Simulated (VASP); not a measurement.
Given:

```
CsBr
1.0
    4.38646     0.00000     0.00000
    0.00000     4.32066     0.00000
    0.00000     0.00000     4.32066
Cs Br
1 1
Cartesian
  0.00000   0.00000   0.00000
  2.19323   2.16033   2.16033
```

Level of theory: PBE GGA, VASP's PBE PAW potentials (set 64) (plane waves; VASP). Settings: 480 eV cut-off, 6×6×6 Γ-centred mesh, Gaussian smearing of 0.050 eV, potentials Cs_sv Br.

**Question.** What does the run give for the energy per atom (σ→0)?

**Answer.** 
```json
{
 "energy per atom (σ→0)": "-3.010 eV/atom"
}
```

The compound is CsBr in the CsCl type structure. This cell was strained or had an atom moved on purpose.
